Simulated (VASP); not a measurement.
# B5W2: structure and properties in VASP, part 2 of 4

What structure does B5W2 take at this level, and what are its properties? The start is a cell from a database of measured crystal structures.

VASP 6.6.1; r2SCAN; plane waves and PAW (B, W).

Still holding for the runs below: This run has no spin polarisation. Its electron count is odd, so without a moment it is a metal by construction.

So far. Step 2 (Relaxing cell and atoms (r2SCAN)): It ends with a largest force of 0.006 eV/Å and a pressure of 0.00 GPa. The volume lies +6.4 % from that of the database's start. The relaxed cell has a = 3.080, c = 21.286 Å (conventional setting).

## (3) Second relaxation

A relaxation keeps the plane waves of the cell it began with, so it is repeated from the new cell, on a basis made for it. The mesh changes with the cell too.

Input file INCAR:

```
SYSTEM = B5W2
PREC = Accurate
ENCUT = 420
EDIFF = 1E-06
NELM = 100
ISMEAR = 0
SIGMA = 0.05
LREAL = .FALSE.
ALGO = Normal
METAGGA = R2SCAN
LASPH = .TRUE.
NBANDS = 20
LORBIT = 11
LWAVE = .FALSE.
LCHARG = .FALSE.
KPAR = 4
IBRION = 2
NSW = 60
ISIF = 3
EDIFFG = -0.01
```

Input file POSCAR:

```
B5W2
1.0
    3.0800612438      0.0000000000      0.0000000000
   -1.5400306219     -2.6674112823      0.0000000000
    0.0000000000      1.7782741882     -7.0953580743
B W
5 2
Direct
    0.8150449992      0.6300899984      0.4451349976
    0.1849550008      0.3699100016      0.5548650024
    0.6687627065      0.3375254131      0.0062881196
    0.3312372935      0.6624745869      0.9937118804
    0.5000000000      0.0000000000      0.5000000000
    0.9229543932      0.8459087865      0.7688631797
    0.0770456068      0.1540912135      0.2311368203
```

Input file KPOINTS:

```
Automatic mesh
0
Gamma
7 7 7
0 0 0
```

Potentials, in the order of the species: B and W (PBE family, release 64).

On the command line:

```console
> mpirun -np 4 vasp_std
```

The program printed:

```text
[banner, memory and clock lines left out]
running    4 mpi-ranks, on    1 nodes
 distrk:  each k-point on    1 cores,    4 groups
 distr:  one band on    1 cores,    1 groups

 POSCAR found type information on POSCAR B W
 POSCAR found :  2 types and       7 ions
 [... a notice as in an earlier step ...]

 LDA part: xc-table for (None), standard interpolation
 POSCAR, INCAR and KPOINTS ok, starting setup
 FFT: planning ... GRIDC
 FFT: planning ... GRID_SOFT
 FFT: planning ... GRID
 WAVECAR not read
 entering main loop
       N       E                     dE             d eps       ncg     rms          rms(c)
DAV:   1    -0.154482370243E+02   -0.15448E+02   -0.11372E+04  1760   0.107E+03
DAV:   2    -0.137091280221E+03   -0.12164E+03   -0.11679E+03  2108   0.266E+02
DAV:   3    -0.145050312168E+03   -0.79590E+01   -0.75394E+01  2632   0.529E+01
DAV:   4    -0.145216520245E+03   -0.16621E+00   -0.16352E+00  2480   0.645E+00
DAV:   5    -0.145219301709E+03   -0.27815E-02   -0.27719E-02  2464   0.757E-01    0.408E+01
DAV:   6    -0.138056073122E+03    0.71632E+01   -0.50855E+01  2420   0.319E+01    0.134E+01
DAV:   7    -0.137743829733E+03    0.31224E+00   -0.63365E+00  2320   0.168E+01    0.124E+01
DAV:   8    -0.137629701250E+03    0.11413E+00   -0.68327E-01  2376   0.518E+00    0.282E+00
DAV:   9    -0.137634162661E+03   -0.44614E-02   -0.71823E-02  2380   0.169E+00    0.500E-01
DAV:  10    -0.137634489794E+03   -0.32713E-03   -0.51148E-03  2340   0.463E-01    0.176E-01
DAV:  11    -0.137634287888E+03    0.20191E-03   -0.67200E-04  2356   0.169E-01    0.107E-01
DAV:  12    -0.137634287980E+03   -0.92057E-07   -0.88168E-05  2432   0.659E-02    0.859E-03
DAV:  13    -0.137634287538E+03    0.44201E-06   -0.68683E-06  2200   0.190E-02
   1 F= -.13763429E+03 E0= -.13763287E+03  d E =-.137634E+03
 curvature:   0.00 expect dE= 0.000E+00 dE for cont linesearch  0.000E+00
 trial: gam= 0.00000 g(F)=  0.416E-02 g(S)=  0.145E-02 ort = 0.000E+00 (trialstep = 0.100E+01)
 search vector abs. value=  0.560E-02
 bond charge predicted
       N       E                     dE             d eps       ncg     rms          rms(c)
DAV:   1    -0.137636914508E+03   -0.26265E-02   -0.58485E-01  1760   0.408E+00    0.194E-01
DAV:   2    -0.137637913529E+03   -0.99902E-03   -0.89995E-03  2424   0.633E-01    0.214E-01
DAV:   3    -0.137637869197E+03    0.44332E-04   -0.31795E-04  2240   0.119E-01    0.131E-01
DAV:   4    -0.137637863540E+03    0.56570E-05   -0.11139E-04  2216   0.689E-02    0.784E-03
DAV:   5    -0.137637863043E+03    0.49730E-06   -0.67290E-06  2356   0.189E-02
   2 F= -.13763786E+03 E0= -.13763648E+03  d E =-.357550E-02
[...]
3 F= -.13763815E+03 E0= -.13763674E+03  d E =-.386088E-02
[...]
4 F= -.13763803E+03 E0= -.13763659E+03  d E =0.115719E-03
[...]
5 F= -.13763831E+03 E0= -.13763688E+03  d E =-.158398E-03
[...]
6 F= -.13763831E+03 E0= -.13763688E+03  d E =-.158454E-03
 curvature:  -0.26 expect dE=-0.132E-04 dE for cont linesearch -0.507E-09
 trial: gam= 0.09275 g(F)=  0.216E-04 g(S)=  0.290E-04 ort = 0.123E-05 (trialstep = 0.950E+00)
 search vector abs. value=  0.576E-04
 bond charge predicted
       N       E                     dE             d eps       ncg     rms          rms(c)
DAV:   1    -0.137638329997E+03   -0.22741E-04   -0.50788E-03  1760   0.384E-01    0.215E-02
DAV:   2    -0.137638334084E+03   -0.40869E-05   -0.78004E-05  2428   0.590E-02    0.974E-03
DAV:   3    -0.137638333477E+03    0.60652E-06   -0.42542E-06  2236   0.131E-02
   7 F= -.13763833E+03 E0= -.13763693E+03  d E =-.266029E-04
 trial-energy change:   -0.000027  1 .order   -0.000027   -0.000048   -0.000005
 step:   1.0605(harm=  1.0605)  dis= 0.00096  next Energy=  -137.638334 (dE=-0.269E-04)
 reached required accuracy - stopping structural energy minimisation
```

It took 63 s on 4 MPI ranks of Intel Xeon 6975P-C (Granite Rapids), shared host; peak memory 0.8 GiB.

Parts of OUTCAR (step 3):

```text
  LATTYP: Found a trigonal (rhomboedric) cell.
 ALAT       =     7.3148045286
 COS(alpha) =     0.9113490777

The static configuration has the point symmetry D_3d.

 Found     44 irreducible k-points:

   k-points           NKPTS =     44   k-points in BZ     NKDIM =     44   number of bands    NBANDS=     20

   dimension x,y,z NGX =    24 NGY =   24 NGZ =   50
   dimension x,y,z NGXF=    48 NGYF=   48 NGZF=  100

   ENCUT  =  420.0 eV  30.87 Ry    5.56 a.u.   5.15  5.15 12.22*2*pi/ulx,y,z

   NELECT =      27.0000    total number of electrons

 E-fermi :  10.2392

 k-point     1 :       0.0000    0.0000    0.0000
  band No.  band energies     occupation
    ...
     12       8.0243      2.00000
     13       8.0243      2.00000
     14       8.2007      2.00000
     15       9.5635      2.00000
     16       9.5635      2.00000
     17      10.9636      0.00000
     18      10.9636      0.00000
     19      12.5871      0.00000
     20      12.8072      0.00000

 k-point     2 :       0.1429    0.0000   -0.0000
  band No.  band energies     occupation
    ...
     12       7.5706      2.00000
     13       8.5204      2.00000
     14       8.8511      2.00000
     15      10.1153      1.99954
     16      10.2201      1.40992
     17      11.4107      0.00000
     18      11.8471      0.00000
     19      12.2743      0.00000
     20      13.1713      0.00000

  Total       -0.0020568     -0.0020568     -0.0067230      0.0000000      0.0000000     -0.0000000
  in kB       -0.0565930     -0.0565930     -0.1849871      0.0000000      0.0000000     -0.0000000
  external PRESSURE =      -0.0993910 kB  Pullay stress =       0.0000000 kB

  energy-cutoff  :      420.00
  volume of cell :       58.23
      direct lattice vectors                 reciprocal lattice vectors
     3.083374409  0.000000000  0.000000000     0.324320004 -0.187246241 -0.047133731
    -1.541687204 -2.670280567 -0.000000000     0.000000000 -0.374492483 -0.094267462
    -0.000000000  1.780187045 -7.072076083     0.000000000  0.000000000 -0.141401194

 POSITION                                       TOTAL-FORCE (eV/Angst)
 -----------------------------------------------------------------------------------
      1.54169     -0.89009     -3.14425        -0.000000      0.000000     -0.004494
      0.00000      0.00000     -3.92783         0.000000     -0.000000      0.004494
      1.54169     -0.89009     -0.04645        -0.000000     -0.000000     -0.001406
      0.00000      0.00000     -7.02563         0.000000      0.000000      0.001406
      1.54169      0.89009     -3.53604         0.000000      0.000000      0.000000
      1.54169     -0.89009     -5.45227        -0.000000      0.000000     -0.001784
      0.00000      0.00000     -1.61981         0.000000     -0.000000      0.001784
 -----------------------------------------------------------------------------------
    total drift:                                0.000000     -0.000000     -0.000000

  FREE ENERGIE OF THE ION-ELECTRON SYSTEM (eV)
  ---------------------------------------------------
  free  energy   TOTEN  =      -137.6383334774 eV

  energy  without entropy=     -137.6355186894  energy(sigma->0) =     -137.63692608

 total charge
# of ion       s       p       d       tot
------------------------------------------
    1        0.671   1.308   0.000   1.979
    2        0.671   1.308   0.000   1.979
    3        0.662   1.305   0.000   1.967
    4        0.662   1.305   0.000   1.967
    5        0.656   1.269   0.000   1.926
    6        0.496   0.680   4.513   5.689
    7        0.496   0.680   4.513   5.689
--------------------------------------------------
tot          4.314   7.855   9.027  21.196

[... 2 parts as in an earlier step ...]

[... 7 further parts left out ...]
```

Step by step:

```csv
step,energy less that of the first step (eV),largest force (eV/Å),pressure (GPa),volume (Å³)
1,0.0000,0.1968,-0.24,58.29
2,-0.0036,0.0747,0.26,58.19
3,-0.0039,0.0334,0.45,58.15
4,-0.0037,0.0109,-0.72,58.35
5,-0.0040,0.0151,-0.05,58.24
6,-0.0040,0.0138,-0.07,58.24
7,-0.0040,0.0045,-0.01,58.23
```

```csv
"conventional cell, symmetrised",before,after,change
a (Å),3.080,3.083,+0.1 %
b (Å),3.080,3.083,+0.1 %
c (Å),21.286,21.216,-0.3 %
volume (Å³/atom),8.33,8.32,-0.1 %
```

The atoms that moved most (Å, as changes of fractional coordinates times the final cell):

```csv
atom,dx,dy,dz,length
W6,0.000,0.000,-0.015,0.015
W7,0.000,0.000,0.015,0.015
```

Final coordinates:

```xyz
7
Lattice="3.0834 0.0000 0.0000 -1.5417 -2.6703 0.0000 0.0000 1.7802 -7.0721" Properties=species:S:1:pos:R:3 pbc="T T T"
B     1.5417   -0.8901   -3.1442
B     0.0000    0.0000   -3.9278
B     1.5417   -0.8901   -0.0464
B     0.0000    0.0000   -7.0256
B     1.5417    0.8901   -3.5360
W     1.5417   -0.8901   -5.4523
W     0.0000    0.0000   -1.6198
```

Numbers from this step:

* irreducible k points: 44
* free energy (TOTEN): -137.6383 eV
* energy at zero smearing: -137.6369 eV
* Fermi energy: 10.24 eV
* pressure: -0.009939 GPa
* SCF cycles over all ionic steps: 38

It ends with a largest force of 0.004 eV/Å and a pressure of -0.01 GPa. The volume moved by only 0.11 %, so the volume is settled.

## (4) Density, ELF and potential (r2SCAN)

The relaxed cell gets a fresh self-consistent run, on a basis set for its own volume, to fix the density and to check the remaining stress.

INCAR: that of step 3 with these lines changed.

```diff
@@ -14,7 +14,5 @@
 LWAVE = .FALSE.
-LCHARG = .FALSE.
-KPAR = 4
-IBRION = 2
-NSW = 60
-ISIF = 3
-EDIFFG = -0.01
+LCHARG = .TRUE.
+ISIF = 2
+LELF = .TRUE.
+LVHAR = .TRUE.
```

Input file POSCAR:

```
B5W2
1.0
    3.0833744089      0.0000000000      0.0000000000
   -1.5416872044     -2.6702805674      0.0000000000
    0.0000000000      1.7801870450     -7.0720760829
B W
5 2
Direct
    0.8148668588      0.6297337176      0.4446005764
    0.1851331412      0.3702662824      0.5553994236
    0.6688558532      0.3377117066      0.0065675598
    0.3311441468      0.6622882934      0.9934324402
    0.5000000000      0.0000000000      0.5000000000
    0.9236524967      0.8473049936      0.7709574903
    0.0763475033      0.1526950064      0.2290425097
```

KPOINTS is that of step 3.

On the command line:

```console
> mpirun -np 4 vasp_std
```

The program printed:

```text
[banner, memory and clock lines left out]
running    4 mpi-ranks, on    1 nodes
 distrk:  each k-point on    4 cores,    1 groups
 distr:  one band on    1 cores,    4 groups

 POSCAR found type information on POSCAR B W
 POSCAR found :  2 types and       7 ions
 [... a notice as in an earlier step ...]

 LDA part: xc-table for (None), standard interpolation
 POSCAR, INCAR and KPOINTS ok, starting setup
 FFT: planning ... GRIDC
 FFT: planning ... GRID_SOFT
 FFT: planning ... GRID
 WAVECAR not read
 entering main loop
       N       E                     dE             d eps       ncg     rms          rms(c)
DAV:   1    -0.161414657153E+02   -0.16141E+02   -0.11382E+04  1760   0.107E+03
DAV:   2    -0.136707443882E+03   -0.12057E+03   -0.11494E+03  2104   0.265E+02
DAV:   3    -0.144985386669E+03   -0.82779E+01   -0.79077E+01  2624   0.539E+01
DAV:   4    -0.145155123250E+03   -0.16974E+00   -0.16608E+00  2460   0.637E+00
DAV:   5    -0.145157886770E+03   -0.27635E-02   -0.27571E-02  2504   0.774E-01    0.410E+01
DAV:   6    -0.138042135601E+03    0.71158E+01   -0.50437E+01  2460   0.317E+01    0.134E+01
DAV:   7    -0.137750933997E+03    0.29120E+00   -0.67334E+00  2332   0.170E+01    0.124E+01
DAV:   8    -0.137634286797E+03    0.11665E+00   -0.71653E-01  2404   0.524E+00    0.289E+00
DAV:   9    -0.137638189111E+03   -0.39023E-02   -0.74118E-02  2408   0.171E+00    0.529E-01
DAV:  10    -0.137638548036E+03   -0.35892E-03   -0.54552E-03  2368   0.482E-01    0.177E-01
DAV:  11    -0.137638321388E+03    0.22665E-03   -0.74318E-04  2388   0.176E-01    0.109E-01
DAV:  12    -0.137638315811E+03    0.55772E-05   -0.93407E-05  2396   0.668E-02    0.110E-02
DAV:  13    -0.137638315051E+03    0.76022E-06   -0.76794E-06  2308   0.194E-02
   1 F= -.13763832E+03 E0= -.13763691E+03  d E =-.281714E-02
```

Wall time 20 s (4 MPI ranks); peak memory 0.52 GiB.

Parts of OUTCAR (step 4):

```text
  LATTYP: Found a trigonal (rhomboedric) cell.
 ALAT       =     7.2926899041
 COS(alpha) =     0.9106186238

The static configuration has the point symmetry D_3d.

 Found     44 irreducible k-points:

   ENCUT  =  420.0 eV  30.87 Ry    5.56 a.u.   5.15  5.15 12.19*2*pi/ulx,y,z

   NELECT =      27.0000    total number of electrons

 E-fermi :  10.2392

 k-point     1 :       0.0000    0.0000    0.0000
  band No.  band energies     occupation
    ...
     12       8.0241      2.00000
     13       8.0241      2.00000
     14       8.2008      2.00000
     15       9.5635      2.00000
     16       9.5635      2.00000
     17      10.9634      0.00000
     18      10.9634      0.00000
     19      12.5869      0.00000
     20      12.8072      0.00000

 k-point     2 :       0.1429    0.0000    0.0000
  band No.  band energies     occupation
    ...
     12       7.5707      2.00000
     13       8.5202      2.00000
     14       8.8511      2.00000
     15      10.1153      1.99954
     16      10.2202      1.40836
     17      11.4106      0.00000
     18      11.8468      0.00000
     19      12.2742      0.00000
     20      13.1751      0.00000

  Total        0.0026011      0.0026011     -0.0085074     -0.0000000      0.0000000      0.0000000
  in kB        0.0715709      0.0715709     -0.2340880     -0.0000000      0.0000000      0.0000000
  external PRESSURE =      -0.0303154 kB  Pullay stress =       0.0000000 kB

  energy-cutoff  :      420.00
  volume of cell :       58.23
      direct lattice vectors                 reciprocal lattice vectors
     3.083374409  0.000000000  0.000000000     0.324320004 -0.187246241 -0.047133731
    -1.541687204 -2.670280567  0.000000000     0.000000000 -0.374492483 -0.094267462
     0.000000000  1.780187045 -7.072076083     0.000000000  0.000000000 -0.141401194

 POSITION                                       TOTAL-FORCE (eV/Angst)
 -----------------------------------------------------------------------------------
      1.54169     -0.89009     -3.14425         0.000000      0.000000     -0.004289
      0.00000      0.00000     -3.92783        -0.000000     -0.000000      0.004289
      1.54169     -0.89009     -0.04645         0.000000      0.000000     -0.001440
      0.00000      0.00000     -7.02563        -0.000000     -0.000000      0.001440
      1.54169      0.89009     -3.53604         0.000000      0.000000      0.000000
      1.54169     -0.89009     -5.45227         0.000000      0.000000     -0.001799
      0.00000      0.00000     -1.61981        -0.000000     -0.000000      0.001799
 -----------------------------------------------------------------------------------
    total drift:                                0.000000      0.000000      0.000000

  FREE ENERGIE OF THE ION-ELECTRON SYSTEM (eV)
  ---------------------------------------------------
  free  energy   TOTEN  =      -137.6383150506 eV

  energy  without entropy=     -137.6354979114  energy(sigma->0) =     -137.63690648

[... 4 parts as in an earlier step ...]

[... 7 further parts left out ...]
```

Numbers from this step:

```yaml
electronic_steps: 13
pressure: -0.003032 GPa
```

Valence electrons inside each PAW sphere by angular momentum. Sphere charges, by row:

```csv
atom,s (e),p (e),d (e),tot (e)
B1,0.671,1.308,0,1.979
B2,0.671,1.308,0,1.979
B3,0.662,1.305,0,1.967
B4,0.662,1.305,0,1.967
B5,0.656,1.269,0,1.926
W6,0.496,0.68,4.513,5.689
W7,0.496,0.68,4.513,5.689
```

Valence density in the ac plane of the conventional cell at fractional y = 0.000, with atoms of B and W within 0.2 Å of it. It is the smooth field of the valence electrons, not physical close to the nuclei.

Values in e/Å³, 24 rows by 14 columns, each cell a mean:
```
0.35 0.35 0.36 0.38 0.42 0.48 0.53 0.55 0.52 0.46 0.40 0.37 0.35 0.35
0.82 0.75 0.65 0.56 0.44 0.33 0.29 0.28 0.30 0.36 0.47 0.59 0.68 0.77
0.63 0.59 0.53 0.46 0.39 0.35 0.34 0.34 0.34 0.36 0.41 0.48 0.55 0.60
0.59 0.58 0.54 0.52 0.52 0.56 0.61 0.63 0.60 0.55 0.51 0.52 0.56 0.58
0.52 0.61 0.68 0.62 0.53 0.48 0.46 0.46 0.47 0.49 0.55 0.64 0.68 0.58
0.42 0.41 0.39 0.37 0.36 0.37 0.37 0.38 0.37 0.36 0.36 0.37 0.39 0.41
0.32 0.32 0.32 0.33 0.36 0.39 0.41 0.42 0.41 0.38 0.35 0.33 0.32 0.32
0.51 0.59 0.65 0.60 0.51 0.45 0.43 0.42 0.43 0.47 0.53 0.62 0.65 0.57
0.52 0.54 0.55 0.51 0.46 0.44 0.44 0.44 0.44 0.45 0.47 0.52 0.55 0.54
0.25 0.25 0.27 0.30 0.34 0.40 0.44 0.45 0.43 0.38 0.33 0.29 0.26 0.25
0.26 0.27 0.28 0.30 0.34 0.39 0.43 0.44 0.42 0.37 0.33 0.29 0.27 0.27
0.45 0.54 0.62 0.60 0.55 0.54 0.54 0.54 0.54 0.54 0.56 0.61 0.61 0.52
0.46 0.51 0.55 0.53 0.50 0.50 0.51 0.52 0.51 0.50 0.51 0.54 0.55 0.50
0.23 0.24 0.26 0.29 0.33 0.39 0.43 0.45 0.42 0.37 0.32 0.28 0.25 0.24
0.28 0.28 0.29 0.31 0.35 0.40 0.43 0.45 0.43 0.38 0.34 0.31 0.29 0.28
0.51 0.57 0.61 0.57 0.50 0.46 0.45 0.45 0.45 0.47 0.52 0.58 0.61 0.55
0.54 0.58 0.60 0.54 0.48 0.43 0.41 0.40 0.41 0.44 0.49 0.56 0.60 0.57
0.28 0.29 0.30 0.32 0.35 0.39 0.43 0.44 0.42 0.38 0.34 0.31 0.29 0.29
0.50 0.49 0.45 0.41 0.38 0.36 0.36 0.36 0.36 0.36 0.38 0.42 0.47 0.50
0.51 0.61 0.69 0.64 0.57 0.53 0.52 0.52 0.52 0.54 0.58 0.66 0.68 0.58
0.56 0.54 0.49 0.47 0.48 0.52 0.57 0.58 0.56 0.51 0.47 0.47 0.51 0.55
0.70 0.65 0.58 0.50 0.41 0.34 0.31 0.31 0.32 0.36 0.43 0.52 0.61 0.67
0.76 0.70 0.61 0.53 0.43 0.34 0.31 0.31 0.32 0.37 0.46 0.56 0.64 0.72
0.28 0.29 0.31 0.36 0.43 0.52 0.59 0.62 0.58 0.49 0.41 0.34 0.30 0.28
```
Columns run along a (3.1 Å), rows up along c (21.2 Å), edges of the conventional cell, whose origin can differ from the input's. Atoms in or near the plane, at fractional coordinates: B at (0.00, 0.19), B at (0.00, 0.81), B at (0.00, 0.33), B at (0.00, 0.67), B at (0.00, 0.50), W at (0.00, 0.08), W at (0.00, 0.92).

ELF in the ac plane of the conventional cell at fractional y = 0.000, with atoms of B and W within 0.2 Å of it. It is the smooth field of the valence electrons, not physical close to the nuclei.

Ten even steps from '0' (0.01) to '9' (0.74), each cell a mean:
```
11346899875421
00012345432100
11123566643211
66667889877666
23677666677753
77654322234677
55544322234455
34688766678853
55777766677765
55433322233445
55444444444445
23687777778753
34677777777764
44443333333444
55543333333455
34688777778864
45787665678865
54443222233445
77765322345777
12577777778742
66666789876666
00123456542110
00013455432100
12357899986422
```
Columns run along a (3.1 Å), rows up along c (21.2 Å), edges of the conventional cell, whose origin can differ from the input's. Atoms in or near the plane, at fractional coordinates: B at (0.00, 0.19), B at (0.00, 0.81), B at (0.00, 0.33), B at (0.00, 0.67), B at (0.00, 0.50), W at (0.00, 0.08), W at (0.00, 0.92).

Electrostatic potential energy in the ac plane of the conventional cell at fractional y = 0.000, with atoms of B and W within 0.2 Å of it. With pseudopotentials it is smooth inside the atoms' cores, unlike the true potential.

Ten even steps from '0' (-31 eV) to '9' (-1 eV), each cell a mean:
```
66788888888776
00135799875210
23457899986533
44688877888754
63158888887404
88888766678888
99987665678899
53268888888524
44578888888744
99987655567899
99998776778999
53268888888524
43478888888634
99988766678999
99987665678899
53368888888534
54478888888634
99987655567899
66788777778876
62058888887304
56788888888875
11346899976421
01246899975310
77888888888887
```
Columns run along a (3.1 Å; values clipped at the 3rd and 97th percentile), rows up along c (21.2 Å), edges of the conventional cell, whose origin can differ from the input's. Atoms in or near the plane, at fractional coordinates: B at (0.00, 0.19), B at (0.00, 0.81), B at (0.00, 0.33), B at (0.00, 0.67), B at (0.00, 0.50), W at (0.00, 0.08), W at (0.00, 0.92).

In this run the pressure is 0.00 GPa, small enough to go on.

[end of part 2 of 4]

[Lines on the potential files, build, host, timing and source positions are cut from VASP's logs without a mark.]

[Logs are printed without paths, hosts, clocks, repeated set-up lines and the standing remarks that a program may print on its own settings, such as how far it seeks lower states.]

[Hosts, paths, dates, database ids (printed as entryN), source tags and the programs' standing remarks are cut or masked in the printed files.]

[A measured line is paired with the nearest computed mode of its activity, which favours agreement.]

[In band tables of VASP the shares of atoms and orbitals are scaled to a sum of 1 inside the atoms' spheres.]
